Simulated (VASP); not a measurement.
# CSe2: band edges, masses and strain

The runs below take CSe2 at its given cell and follow the band edges through several levels. The cell is generated by rule, not measured, and may not be a known phase.

Program: VASP 6.6.1. Level of theory: PBEsol; plane waves and PAW (C, Se), in the first sound run; inputs show where later runs differ. Results are calculated unless marked as measured.

Report form: the programs' logs are mostly left out.

The structure was built from a prototype and need not be the compound's stable phase.

## 1. Starting point

The structure is trigonal, space group P-3m1 (No. 164). Conventional cell: a = 3.083 Å, b = 3.083 Å, c = 5.817 Å, α = 90.00°, β = 90.00°, γ = 120.00°. Nearest to C lie 6 Se at 2.18 Å. Nearest to Se lie 3 C at 2.18 Å. Farther neighbours and most contacts between anions are not listed.

Coordinates:

```cif
data_structure
_symmetry_space_group_name_H-M 'P 1'
_symmetry_Int_Tables_number 1
_cell_length_a 3.0830
_cell_length_b 3.0830
_cell_length_c 5.8172
_cell_angle_alpha 90.000
_cell_angle_beta 90.000
_cell_angle_gamma 120.000
_cell_volume 47.88
loop_
_atom_site_label
_atom_site_type_symbol
_atom_site_fract_x
_atom_site_fract_y
_atom_site_fract_z
_atom_site_occupancy
C1 C 0.00000 0.00000 0.00000 1
Se2 Se 0.33333 0.66667 0.21636 1
Se3 Se 0.66667 0.33333 0.78364 1
```

## 2. Relaxation of the atoms

The cell is kept as given; the atoms are relaxed first, so that no residual force shifts the band edges.

INCAR reads:

```
SYSTEM = CSe2
PREC = Accurate
ENCUT = 520
EDIFF = 1E-06
NELM = 100
ISMEAR = 0
SIGMA = 0.02
LREAL = .FALSE.
ALGO = Normal
GGA = PS
NBANDS = 14
LORBIT = 11
LWAVE = .FALSE.
LCHARG = .FALSE.
KPAR = 4
IBRION = 2
NSW = 40
ISIF = 2
EDIFFG = -0.005
```

POSCAR reads:

```
CSe2
1.0
    3.0829854150      0.0000000000      0.0000000000
   -1.5414927080      2.6699436890      0.0000000000
    0.0000000000      0.0000000000      5.8172500000
C Se
1 2
Direct
    0.0000000000      0.0000000000      0.0000000000
    0.3333333330      0.6666666670      0.2163610000
    0.6666666670      0.3333333330      0.7836390000
```

KPOINTS reads:

```
Automatic mesh
0
Gamma
10 10 6
0 0 0
```

PAW data sets: C and Se (PBE family, release 64).

On the command line:

```bash
$ mpirun -np 4 vasp_std
```

Run time: 21 s. Hardware: 4 MPI ranks of Intel Xeon Platinum 8488C (Sapphire Rapids), shared host; peak memory 0.77 GiB; 78 s of CPU time.

The PAW data sets were made with PBE, which is usual practice but a small mismatch for other functionals. The run keeps the 12 symmetry operations of its start, so it cannot find a distortion of lower symmetry.

Relaxation path:

| step | energy less that of the first step (eV) | largest force (eV/Å) |
| --- | --- | --- |
| 1 | 0.0000 | 1.8153 |
| 2 | -0.1727 | 0.1049 |
| 3 | -0.1733 | 0.0236 |
| 4 | -0.1734 | 0.0003 |

The atoms that moved most (Å):

| atom | dx | dy | dz | length |
| --- | --- | --- | --- | --- |
| Se3 | 0.000 | 0.000 | -0.094 | 0.094 |
| Se2 | 0.000 | 0.000 | 0.094 | 0.094 |

Final coordinates:

```xyz
3
Lattice="3.0830 0.0000 0.0000 -1.5415 2.6699 0.0000 0.0000 0.0000 5.8172" Properties=species:S:1:pos:R:3 pbc="T T T"
C     0.0000    0.0000    0.0000
Se    0.0000    1.7800    1.3530
Se    1.5415    0.8900    4.4643
```

Numbers from this step:

```
SCF cycles              : 27
electrons               : 16
bands                   : 14
irreducible k-points    : 72
symmetry operations     : 12
free energy (TOTEN)     : -13.43 eV
energy at zero smearing : -13.43 eV
Fermi energy            : 5.958 eV
pressure                : -0.06255 GPa
metallic                : yes
```

The relaxation ends 58 meV an atom lower, with a largest force of 2.8e-4 eV/Å.

## 3. Bands on a dense mesh

A dense even mesh and a path are solved together, since either alone can miss a band edge.

INCAR, as its differences from that of step 2:

```diff
@@ -10,3 +10,3 @@
 GGA = PS
-NBANDS = 14
+NBANDS = 21
 LORBIT = 11
@@ -15,5 +15,2 @@
 KPAR = 4
-IBRION = 2
-NSW = 40
 ISIF = 2
-EDIFFG = -0.005
```

POSCAR reads:

```
CSe2
1.0
    3.0829854150      0.0000000000      0.0000000000
   -1.5414927080      2.6699436890      0.0000000000
    0.0000000000      0.0000000000      5.8172500000
C Se
1 2
Direct
    0.0000000000      0.0000000000      0.0000000000
    0.3333333330      0.6666666670      0.2325759247
    0.6666666670      0.3333333330      0.7674240753
```

KPOINTS reads:

```
Automatic mesh
0
Gamma
14 14 8
0 0 0
```

KPOINTS_OPT reads:

```
Line mode
24
Line-mode
Reciprocal
  0.00000000   0.00000000   0.00000000 GAMMA
  0.50000000   0.00000000   0.00000000 M

  0.50000000   0.00000000   0.00000000 M
  0.33333333   0.33333333   0.00000000 K

  0.33333333   0.33333333   0.00000000 K
  0.00000000   0.00000000   0.00000000 GAMMA

  0.00000000   0.00000000   0.00000000 GAMMA
  0.00000000   0.00000000   0.50000000 A

  0.00000000   0.00000000   0.50000000 A
  0.50000000   0.00000000   0.50000000 L

  0.50000000   0.00000000   0.50000000 L
  0.33333333   0.33333333   0.50000000 H

  0.33333333   0.33333333   0.50000000 H
  0.00000000   0.00000000   0.50000000 A

  0.50000000   0.00000000   0.50000000 L
  0.50000000   0.00000000   0.00000000 M

  0.33333333   0.33333333   0.00000000 K
  0.33333333   0.33333333   0.50000000 H
```

On the command line:

```bash
$ mpirun -np 4 vasp_std
```

Elapsed: 36 s, on 4 MPI ranks; peak memory 1.4 GiB; 2.3 min of CPU time.

Numbers from this step:

```
SCF cycles              : 12
bands                   : 21
irreducible k-points    : 168
free energy (TOTEN)     : -13.42 eV
energy at zero smearing : -13.42 eV
Fermi energy            : 5.981 eV
pressure                : -0.1784 GPa
```

The electronic bands at the labelled points (eV, zero at the Fermi level; # counts the bands kept):

| point | #3 | #4 | #5 | #6 | #7 | #8 | #9 | #10 |
| --- | --- | --- | --- | --- | --- | --- | --- | --- |
| Γ | -1.66 | -1.66 | 0.24 | 0.93 | 0.93 | 3.54 | 3.54 | 3.71 |
| 0.48 of the way | -3.58 | -3.16 | -1.18 | 0.44 | 0.79 | 3.11 | 3.63 | 3.83 |
| M | -5.06 | -4.18 | -3.46 | -0.20 | 0.03 | 1.86 | 3.67 | 5.17 |
| 0.48 of the way | -5.59 | -4.99 | -3.04 | -2.27 | 0.35 | 2.90 | 3.50 | 5.41 |
| K | -6.17 | -6.17 | -2.87 | -2.87 | -1.07 | 4.32 | 4.60 | 4.60 |
| 0.48 of the way | -5.73 | -3.14 | -2.05 | -0.33 | 1.16 | 2.05 | 4.01 | 4.49 |
| Γ | -1.66 | -1.66 | 0.24 | 0.93 | 0.93 | 3.54 | 3.54 | 3.71 |
| 0.48 of the way | -1.66 | -1.66 | 0.99 | 0.99 | 1.09 | 3.39 | 3.43 | 3.43 |
| A | -1.67 | -1.67 | 1.06 | 1.06 | 1.80 | 2.99 | 3.29 | 3.29 |
| 0.48 of the way | -4.07 | -3.10 | -2.76 | 0.35 | 0.50 | 3.86 | 3.96 | 4.42 |
| L | -4.11 | -3.97 | -2.22 | -1.46 | -0.36 | 1.17 | 4.32 | 4.48 |
| 0.52 of the way | -6.02 | -4.73 | -1.68 | -1.62 | -0.02 | 1.89 | 2.87 | 4.84 |
| H | -6.68 | -6.67 | -1.44 | -1.44 | 0.18 | 2.63 | 2.85 | 2.85 |
| 0.48 of the way | -5.09 | -4.01 | -2.08 | -1.73 | 1.74 | 2.38 | 4.23 | 5.02 |
| A | -1.67 | -1.67 | 1.06 | 1.06 | 1.80 | 2.99 | 3.29 | 3.29 |
| jump to L | -4.11 | -3.97 | -2.22 | -1.46 | -0.36 | 1.17 | 4.32 | 4.48 |
| 0.52 of the way | -4.63 | -4.15 | -2.88 | -0.84 | -0.16 | 1.87 | 3.98 | 4.24 |
| M | -5.06 | -4.18 | -3.46 | -0.20 | 0.03 | 1.86 | 3.67 | 5.17 |
| jump to K | -6.17 | -6.17 | -2.87 | -2.87 | -1.07 | 4.32 | 4.60 | 4.60 |
| 0.52 of the way | -6.47 | -6.47 | -2.15 | -2.15 | -0.50 | 3.50 | 3.71 | 3.71 |
| H | -6.68 | -6.67 | -1.44 | -1.44 | 0.18 | 2.63 | 2.85 | 2.85 |

Of the projections kept (C, Se), the largest for each band there; the rest of the weight can lie on other orbitals:

| point | #3 | #4 | #5 | #6 | #7 | #8 | #9 | #10 |
| --- | --- | --- | --- | --- | --- | --- | --- | --- |
| Γ | C 0.62 | C 0.62 | Se 0.53 | Se 1.00 | Se 1.00 | Se 0.81 | Se 0.81 | Se 0.61 |
| M | Se 0.78 | Se 0.57 | Se 0.79 | Se 0.86 | Se 1.00 | C 0.59 | Se 0.60 | Se 0.53 |
| K | Se 0.80 | Se 0.80 | Se 0.93 | Se 0.93 | Se 0.71 | C 0.56 | Se 0.51 | Se 0.51 |
| Γ | C 0.62 | C 0.62 | Se 0.53 | Se 1.00 | Se 1.00 | Se 0.81 | Se 0.81 | Se 0.61 |
| A | C 0.62 | C 0.62 | Se 1.00 | Se 1.00 | Se 0.59 | C 0.58 | Se 0.81 | Se 0.81 |
| L | Se 0.55 | Se 0.74 | Se 0.67 | Se 0.98 | Se 1.00 | C 0.62 | Se 0.61 | Se 0.70 |

Force by atom:

| atom | x (eV/Å) | y (eV/Å) | z (eV/Å) | size |
| --- | --- | --- | --- | --- |
| C1 | 0.000 | 0.000 | 0.000 | 0.000 |
| Se2 | 0.000 | 0.000 | 0.238 | 0.238 |
| Se3 | 0.000 | 0.000 | -0.238 | 0.238 |

Forces of up to 0.24 eV/Å remain, so this geometry is not at rest at this level.

## 4. Bands with spin-orbit coupling

This step: PBEsol, spin-orbit coupling; plane waves and PAW (C, Se); invented cell (VASP 6.6.1).

Spin-orbit coupling can split and shift the band edges, more so for heavy elements, so the bands are solved again with spinors.

INCAR, as its differences from that of step 3:

```diff
@@ -10,3 +10,8 @@
 GGA = PS
-NBANDS = 21
+LNONCOLLINEAR = .TRUE.
+MAGMOM = 0 0 0 0 0 0 0 0 0
+NBANDS = 28
+GGA_COMPAT = .FALSE.
+LASPH = .TRUE.
+LSORBIT = .TRUE.
 LORBIT = 11
```

POSCAR is that of step 3.

KPOINTS reads:

```
Automatic mesh
0
Gamma
10 10 6
0 0 0
```

KPOINTS_OPT, as its differences from that of step 3:

```diff
@@ -1,3 +1,3 @@
 Line mode
-24
+16
 Line-mode
```

On the command line:

```bash
$ mpirun -np 4 vasp_ncl
```

It took 86 s on 4 MPI ranks; peak memory 1.7 GiB.

LASPH is switched on together with spin-orbit coupling, so the change from the scalar run holds both.

Numbers from this step:

- SCF cycles: 13
- bands: 28
- irreducible k-points: 72
- free energy (TOTEN): -13.48 eV
- energy at zero smearing: -13.48 eV
- Fermi energy: 5.965 eV
- pressure: 0.04186 GPa

The spin moment in the PAW sphere vanishes on all atoms.

On-site spin-orbit energy by atom:

| atom | on-site spin-orbit energy (eV) |
| --- | --- |
| C1 | 0.0000 |
| Se2 | -0.0493 |
| Se3 | -0.0493 |

The electronic bands at the labelled points (eV, zero at the Fermi level; # counts the bands kept):

| point | #9 | #10 | #11 | #12 | #13 | #14 | #15 | #16 |
| --- | --- | --- | --- | --- | --- | --- | --- | --- |
| Γ | 0.23 | 0.23 | 0.81 | 0.81 | 1.15 | 1.15 | 3.36 | 3.36 |
| 0.47 of the way | -1.16 | -1.16 | 0.51 | 0.51 | 0.89 | 0.89 | 3.08 | 3.08 |
| M | -3.45 | -3.45 | -0.24 | -0.24 | 0.13 | 0.13 | 1.88 | 1.88 |
| 0.47 of the way | -3.05 | -3.05 | -2.18 | -2.18 | 0.39 | 0.39 | 2.90 | 2.90 |
| K | -2.90 | -2.90 | -2.82 | -2.82 | -1.05 | -1.05 | 4.33 | 4.33 |
| 0.47 of the way | -2.13 | -2.13 | -0.34 | -0.34 | 1.13 | 1.13 | 2.06 | 2.06 |
| Γ | 0.23 | 0.23 | 0.81 | 0.81 | 1.15 | 1.15 | 3.36 | 3.36 |
| 0.47 of the way | 0.76 | 0.76 | 1.17 | 1.17 | 1.20 | 1.20 | 3.24 | 3.24 |
| A | 0.87 | 0.87 | 1.28 | 1.28 | 1.87 | 1.87 | 2.99 | 2.99 |
| 0.47 of the way | -2.67 | -2.67 | 0.38 | 0.38 | 0.64 | 0.64 | 3.83 | 3.83 |
| L | -2.22 | -2.22 | -1.45 | -1.45 | -0.31 | -0.31 | 1.19 | 1.19 |
| 0.47 of the way | -1.73 | -1.73 | -1.51 | -1.51 | -0.16 | -0.16 | 1.82 | 1.82 |
| H | -1.47 | -1.47 | -1.37 | -1.37 | 0.20 | 0.20 | 2.65 | 2.65 |
| 0.47 of the way | -2.16 | -2.16 | -1.69 | -1.69 | 1.73 | 1.73 | 2.37 | 2.37 |
| A | 0.87 | 0.87 | 1.28 | 1.28 | 1.87 | 1.87 | 2.99 | 2.99 |
| jump to L | -2.22 | -2.22 | -1.45 | -1.45 | -0.31 | -0.31 | 1.19 | 1.19 |
| 0.47 of the way | -2.77 | -2.77 | -0.95 | -0.95 | -0.15 | -0.15 | 1.84 | 1.84 |
| M | -3.45 | -3.45 | -0.24 | -0.24 | 0.13 | 0.13 | 1.88 | 1.88 |
| jump to K | -2.90 | -2.90 | -2.82 | -2.82 | -1.05 | -1.05 | 4.33 | 4.33 |
| 0.53 of the way | -2.15 | -2.15 | -2.07 | -2.07 | -0.46 | -0.46 | 3.48 | 3.48 |
| H | -1.47 | -1.47 | -1.37 | -1.37 | 0.20 | 0.20 | 2.65 | 2.65 |

Of the projections kept (C, Se), the largest for each band there; the rest of the weight can lie on other orbitals:

| point | #9 | #10 | #11 | #12 | #13 | #14 | #15 | #16 |
| --- | --- | --- | --- | --- | --- | --- | --- | --- |
| Γ | Se 0.56 | Se 0.56 | Se 0.98 | Se 0.98 | Se 1.00 | Se 1.00 | Se 0.76 | Se 0.76 |
| M | Se 0.79 | Se 0.79 | Se 0.89 | Se 0.89 | Se 0.98 | Se 0.98 | C 0.59 | C 0.59 |
| K | Se 0.92 | Se 0.92 | Se 0.93 | Se 0.93 | Se 0.71 | Se 0.71 | C 0.55 | C 0.55 |
| Γ | Se 0.56 | Se 0.56 | Se 0.98 | Se 0.98 | Se 1.00 | Se 1.00 | Se 0.76 | Se 0.76 |
| A | Se 0.98 | Se 0.98 | Se 1.00 | Se 1.00 | Se 0.61 | Se 0.61 | C 0.51 | C 0.51 |
| L | Se 0.68 | Se 0.68 | Se 0.97 | Se 0.97 | Se 1.00 | Se 1.00 | C 0.62 | C 0.62 |

## 5. Orbitals for bands with HSE06

This step: PBE; plane waves and PAW (C, Se); invented cell (VASP 6.6.1).

The hybrid starts from PBE orbitals, which saves many expensive cycles.

INCAR reads:

```
SYSTEM = CSe2
PREC = Accurate
ENCUT = 520
EDIFF = 1E-05
NELM = 100
ISMEAR = 0
SIGMA = 0.02
LREAL = .FALSE.
ALGO = Normal
GGA = PE
NBANDS = 14
LORBIT = 11
LWAVE = .TRUE.
LCHARG = .FALSE.
KPAR = 4
```

POSCAR is that of step 4.

KPOINTS reads:

```
Automatic mesh
0
Gamma
6 6 4
0 0 0
```

On the command line:

```bash
$ mpirun -np 4 vasp_std
```

Run time: 4.2 s. Hardware: 4 MPI ranks; peak memory 0.64 GiB.

The k-mesh is coarse for a metal.

This step gave:

| Quantity | Value |
| --- | --- |
| SCF cycles | 11 |
| bands | 14 |
| irreducible k-points | 24 |
| free energy (TOTEN) | -12.09 eV |
| energy at zero smearing | -12.09 eV |
| Fermi energy | 6.155 eV |
| pressure | 3.704 GPa |

Force by atom:

| atom | x (eV/Å) | y (eV/Å) | z (eV/Å) | size |
| --- | --- | --- | --- | --- |
| C1 | 0.000 | 0.000 | 0.000 | 0.000 |
| Se2 | 0.000 | 0.000 | 0.249 | 0.249 |
| Se3 | 0.000 | 0.000 | -0.249 | 0.249 |

The run ends at a pressure of 3.70 GPa, with forces up to 0.25 eV/Å.

## 6. Bands with HSE06

This step: HSE06; plane waves and PAW (C, Se); invented cell (VASP 6.6.1).

A quarter of screened exact exchange corrects much of the semilocal gap error; its cost forces a coarser mesh.

INCAR reads:

```
SYSTEM = CSe2
PREC = Accurate
ENCUT = 520
EDIFF = 1E-06
NELM = 100
ISMEAR = 0
SIGMA = 0.02
LREAL = .FALSE.
ALGO = Normal
LHFCALC = .TRUE.
AEXX = 0.25
GGA = PE
HFSCREEN = 0.2
LASPH = .TRUE.
NBANDS = 14
PRECFOCK = Fast
LORBIT = 11
LWAVE = .FALSE.
LCHARG = .FALSE.
KPAR = 4
ISIF = 2
```

POSCAR is that of step 5.

KPOINTS is that of step 5.

KPOINTS_OPT, as its differences from that of step 4:

```diff
@@ -1,3 +1,3 @@
 Line mode
-16
+8
 Line-mode
```

The run starts from files that an earlier step left in the folder.

On the command line:

```bash
$ mpirun -np 4 vasp_std
```

Wall time 11 min (4 MPI ranks); peak memory 1.3 GiB.

Numbers from this step:

```
SCF cycles              : 8
free energy (TOTEN)     : -14.75 eV
energy at zero smearing : -14.75 eV
Fermi energy            : 6.056 eV
pressure                : -0.9439 GPa
```

Electronic bands along the path, in eV, zero at the Fermi level; # counts the bands kept:

| point | #2 | #3 | #4 | #5 | #6 | #7 | #8 | #9 |
| --- | --- | --- | --- | --- | --- | --- | --- | --- |
| Γ | -2.15 | -2.15 | 0.36 | 1.00 | 1.00 | 4.05 | 4.05 | 4.32 |
| 0.43 of the way | -3.72 | -3.59 | -1.58 | 0.88 | 0.90 | 3.33 | 4.13 | 4.64 |
| M | -5.95 | -4.95 | -4.09 | -0.40 | -0.15 | 2.19 | 4.20 | 5.90 |
| 0.43 of the way | -6.32 | -5.85 | -3.69 | -2.42 | 0.32 | 3.24 | 3.85 | 6.17 |
| K | -7.13 | -7.13 | -3.47 | -3.47 | -1.25 | 4.99 | 5.23 | 5.23 |
| 0.57 of the way | -5.57 | -3.24 | -1.38 | -0.57 | 1.62 | 2.69 | 4.13 | 5.17 |
| Γ | -2.15 | -2.15 | 0.36 | 1.00 | 1.00 | 4.05 | 4.05 | 4.32 |
| 0.43 of the way | -2.15 | -2.15 | 1.05 | 1.05 | 1.15 | 3.95 | 3.95 | 4.04 |
| A | -2.16 | -2.16 | 1.14 | 1.14 | 2.05 | 3.59 | 3.77 | 3.77 |
| 0.43 of the way | -4.88 | -3.53 | -2.89 | 0.60 | 0.78 | 4.42 | 4.42 | 5.14 |
| L | -4.86 | -4.75 | -2.68 | -1.88 | -0.59 | 1.41 | 4.94 | 5.06 |
| 0.43 of the way | -6.58 | -5.22 | -2.19 | -1.92 | -0.49 | 2.05 | 3.65 | 5.72 |
| H | -7.71 | -7.67 | -1.90 | -1.90 | 0.12 | 3.08 | 3.25 | 3.25 |
| 0.43 of the way | -6.06 | -4.89 | -2.89 | -2.12 | 1.74 | 2.51 | 4.72 | 5.70 |
| A | -2.16 | -2.16 | 1.14 | 1.14 | 2.05 | 3.59 | 3.77 | 3.77 |
| jump to L | -4.86 | -4.75 | -2.68 | -1.88 | -0.59 | 1.41 | 4.94 | 5.06 |
| 0.43 of the way | -5.31 | -4.90 | -3.24 | -1.33 | -0.43 | 2.04 | 4.66 | 4.73 |
| M | -5.95 | -4.95 | -4.09 | -0.40 | -0.15 | 2.19 | 4.20 | 5.90 |
| jump to K | -7.13 | -7.13 | -3.47 | -3.47 | -1.25 | 4.99 | 5.23 | 5.23 |
| 0.43 of the way | -7.38 | -7.38 | -2.89 | -2.89 | -0.81 | 4.30 | 4.49 | 4.49 |
| H | -7.71 | -7.67 | -1.90 | -1.90 | 0.12 | 3.08 | 3.25 | 3.25 |

Of the projections kept (C, Se), the largest for each band there; the rest of the weight can lie on other orbitals:

| point | #2 | #3 | #4 | #5 | #6 | #7 | #8 | #9 |
| --- | --- | --- | --- | --- | --- | --- | --- | --- |
| Γ | C 0.60 | C 0.60 | Se 0.54 | Se 1.00 | Se 1.00 | Se 0.81 | Se 0.81 | Se 0.61 |
| M | Se 0.79 | Se 0.58 | Se 0.81 | Se 0.86 | Se 1.00 | C 0.58 | Se 0.61 | Se 0.55 |
| K | Se 0.80 | Se 0.80 | Se 0.94 | Se 0.94 | Se 0.72 | C 0.55 | Se 0.52 | Se 0.52 |
| Γ | C 0.60 | C 0.60 | Se 0.54 | Se 1.00 | Se 1.00 | Se 0.81 | Se 0.81 | Se 0.61 |
| A | C 0.60 | C 0.60 | Se 1.00 | Se 1.00 | Se 0.59 | C 0.56 | Se 0.81 | Se 0.81 |
| L | Se 0.56 | Se 0.76 | Se 0.71 | Se 0.96 | Se 1.00 | C 0.61 | Se 0.62 | Se 0.72 |

Force by atom:

| atom | x (eV/Å) | y (eV/Å) | z (eV/Å) | size |
| --- | --- | --- | --- | --- |
| C1 | 0.000 | 0.000 | 0.000 | 0.000 |
| Se2 | 0.000 | 0.000 | -0.178 | 0.178 |
| Se3 | 0.000 | 0.000 | 0.178 | 0.178 |

Of the bands kept, 3 cross the Fermi level on this path.

## 7. Summary of results

* gap, PBEsol: none
* gap with spin-orbit coupling: none
* gap, HSE06 without spin-orbit coupling: none

**Reading.** At this level the bands overlap or touch. Masses were not obtained, since there is no gap at this level. The strain response was not obtained, since there is no gap at this level.

[Lines on the potential files, build, host, timing and source positions are cut from VASP's logs without a mark.]

[Logs are printed without paths, hosts, clocks, repeated set-up lines and the standing remarks that a program may print on its own settings, such as how far it seeks lower states.]

[Hosts, paths, dates, database ids (printed as entryN), source tags and the programs' standing remarks are cut or masked in the printed files.]

[In band tables of VASP the shares of atoms and orbitals are scaled to a sum of 1 inside the atoms' spheres.]
